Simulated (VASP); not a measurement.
These are PBE GGA, VASP's PBE PAW potentials (set 64) (plane waves; VASP) values and carry that method's errors.

VASP input:

**INCAR**
```
SYSTEM = CdSe
PREC = Accurate
ENCUT = 480
EDIFF = 1E-7
NELM = 100
ALGO = Normal
LREAL = .FALSE.
LASPH = .TRUE.
ISMEAR = 0
SIGMA = 0.05
GGA = PE
LMAXMIX = 4
LWAVE = .FALSE.
LCHARG = .FALSE.
ISIF = 3
IBRION = 2
NSW = 40
EDIFFG = -0.01
PSTRESS = 200
```

**POSCAR**
```
CdSe
1
   -0.0000000000     2.8559703171     2.8559703171
    2.8559703171     0.0000000000     2.8559703171
    2.8559703171     2.8559703171    -0.0000000000
Cd Se
1 1
Direct
  0.0000000000   0.0000000000   0.0000000000
  0.2500000000   0.2500000000   0.2500000000
```

**KPOINTS**
```
Automatic mesh
0
Gamma
8 8 8
0 0 0
```

POTCAR, in this order: Cd Se (PBE.64 set). Program: vasp_std.

The resulting files:

**OUTCAR**
```
 ion  position               nearest neighbor table
   1  0.000  0.000  0.000-   2 2.47   2 2.47   2 2.47   2 2.47
   2  0.250  0.250  0.250-   1 2.47   1 2.47   1 2.47   1 2.47
  LATTYP: Found a face centered cubic cell.
 ALAT       =     5.7119406342
 Subroutine PRICEL returns:
 Original cell was already a primitive cell.
 Subroutine GETGRP returns: Found 24 space group operations
The static configuration has the point symmetry T_d .
The dynamic configuration has the point symmetry T_d .
 Subroutine INISYM returns: Found 24 space group operations
 Subroutine IBZKPT returns following result:
 Found     29 irreducible k-points:

 Following reciprocal coordinates:
            Coordinates               Weight
  0.000000  0.000000  0.000000      1.000000
  0.125000  0.000000  0.000000      8.000000
  0.250000  0.000000  0.000000      8.000000
  0.375000  0.000000  0.000000      8.000000
  0.500000  0.000000  0.000000      4.000000
  0.125000  0.125000  0.000000      6.000000
  0.250000  0.125000  0.000000     24.000000
  0.375000  0.125000  0.000000     24.000000
  0.500000  0.125000  0.000000     24.000000
 -0.375000  0.125000  0.000000     24.000000
 -0.250000  0.125000  0.000000     24.000000
 -0.125000  0.125000  0.000000     12.000000
  0.250000  0.250000  0.000000      6.000000
  0.375000  0.250000  0.000000     24.000000
  0.500000  0.250000  0.000000     24.000000
 -0.375000  0.250000  0.000000     24.000000
 -0.250000  0.250000  0.000000     12.000000
  0.375000  0.375000  0.000000      6.000000
  0.500000  0.375000  0.000000     24.000000
 -0.375000  0.375000  0.000000     12.000000
  0.500000  0.500000  0.000000      3.000000
  0.375000  0.250000  0.125000     24.000000
  0.500000  0.250000  0.125000     48.000000
 -0.375000  0.250000  0.125000     24.000000
  0.500000  0.375000  0.125000     24.000000
 -0.375000  0.375000  0.125000     48.000000
 -0.250000  0.375000  0.125000     24.000000
 -0.375000  0.500000  0.125000     12.000000
 -0.250000  0.500000  0.250000      6.000000
   k-points           NKPTS =     29   k-points in BZ     NKDIM =     29   number of bands    NBANDS=     13
   number of dos      NEDOS =    301   number of ions     NIONS =      2
   total plane-waves  NPLWV =  27000
   dimension x,y,z NGX =    30 NGY =   30 NGZ =   30
   dimension x,y,z NGXF=    60 NGYF=   60 NGZF=   60
   ions per type =               1   1
   PREC   = accura    normal or accurate (medium, high low for compatibility)
   ISTART =      0    job   : 0-new  1-cont  2-samecut
   ICHARG =      2    charge: 1-file 2-atom 10-const
   ISPIN  =      1    spin polarized calculation?
   LNONCOLLINEAR =      F non collinear calculations
   LSORBIT =      F    spin-orbit coupling
   INIWAV =      1    electr: 0-lowe 1-rand  2-diag
   ENCUT  =  480.0 eV  35.28 Ry    5.94 a.u.   7.22  7.22  7.22*2*pi/ulx,y,z
   NELM   =    100;   NELMIN=  2; NELMDL= -5     # of ELM steps
   EDIFF  = 0.1E-06   stopping-criterion for ELM
   LREAL  =      F    real-space projection
   NLSPLINE    = F    spline interpolate recip. space projectors
   LMAXMIX     =    4 max onsite mixed and CHGCAR
   VOSKOWN=      0    Vosko Wilk Nusair interpolation
   EDIFFG = -.1E-01   stopping-criterion for IOM
   NSW    =     40    number of steps for IOM
   NBLOCK =      1;   KBLOCK =     40    inner block; outer block
   IBRION =      2    ionic relax: 0-MD 1-quasi-New 2-CG
   NFREE  =      1    steps in history (QN), initial steepest desc. (CG)
   ISIF   =      3    stress and relaxation
   ISYM   =      2    0-nonsym 1-usesym 2-fastsym
   TEIN   =    0.0    initial temperature
   TEBEG  =    0.0;   TEEND  =   0.0 temperature during run
   SMASS  =  -3.00    Nose mass-parameter (am)
...
```

File OSZICAR:
```
       N       E                     dE             d eps       ncg     rms          rms(c)
DAV:   1     0.105777701576E+03    0.10578E+03   -0.89108E+03   794   0.120E+03
DAV:   2    -0.116746541079E+01   -0.10695E+03   -0.10290E+03   879   0.291E+02
DAV:   3    -0.520434723843E+01   -0.40369E+01   -0.40310E+01   859   0.590E+01
DAV:   4    -0.522202591655E+01   -0.17679E-01   -0.17678E-01   839   0.390E+00
DAV:   5    -0.522212456080E+01   -0.98644E-04   -0.98643E-04   869   0.260E-01    0.101E+01
DAV:   6    -0.487473512174E+01    0.34739E+00   -0.62831E-01  1079   0.125E+01    0.727E+00
DAV:   7    -0.484670985238E+01    0.28025E-01   -0.22868E-01   809   0.391E+00    0.251E+00
DAV:   8    -0.484658540549E+01    0.12445E-03   -0.25879E-02   784   0.258E+00    0.322E-01
DAV:   9    -0.484653067560E+01    0.54730E-04   -0.29147E-03   824   0.883E-01    0.105E-01
DAV:  10    -0.484659025372E+01   -0.59578E-04   -0.26259E-04   799   0.263E-01    0.490E-02
DAV:  11    -0.484661866137E+01   -0.28408E-04   -0.54473E-05   784   0.595E-02    0.136E-02
DAV:  12    -0.484661955564E+01   -0.89427E-06   -0.29946E-06   914   0.239E-02    0.726E-03
DAV:  13    -0.484661971993E+01   -0.16429E-06   -0.93176E-07   774   0.132E-02    0.114E-03
DAV:  14    -0.484661973905E+01   -0.19126E-07   -0.78618E-08   600   0.276E-03
   1 F= 0.96919384E+00 E0= 0.96919384E+00  d E =0.969194E+00
```

File OUTCAR:
```
------------------------ aborting loop because EDIFF is reached ----------------------------------------
  FORCE on cell =-STRESS in cart. coord.  units (eV):
  Direction    XX          YY          ZZ          XY          YZ          ZX
  --------------------------------------------------------------------------------------
  Total        5.8181160      5.8181160      5.8181160     -0.0000000     -0.0000000      0.0000000
  in kB      200.0791788    200.0791788    200.0791788     -0.0000000     -0.0000000      0.0000000
  external PRESSURE =       0.0791788 kB  Pullay stress =     200.0000000 kB
  volume of cell :       46.59
      direct lattice vectors                 reciprocal lattice vectors
     0.000000000  2.855970317  2.855970317    -0.175071848  0.175071848  0.175071848
     2.855970317  0.000000000  2.855970317     0.175071848 -0.175071848  0.175071848
     2.855970317  2.855970317  0.000000000     0.175071848  0.175071848 -0.175071848
  FREE ENERGIE OF THE ION-ELECTRON SYSTEM (eV)
  ---------------------------------------------------
  free  energy   TOTEN  =        -4.8466197391 eV

  energy  without entropy=       -4.8466197391  energy(sigma->0) =       -4.84661974
  enthalpy is  TOTEN    =         0.9691938393 eV   P V=        5.8158135783

 reached required accuracy - stopping structural energy minimisation
```
(Selected blocks of OUTCAR.)

The compound is CdSe in the zinc blende structure, whereas wurtzite is the usual form. It was relaxed first under an external pressure of 20 GPa.
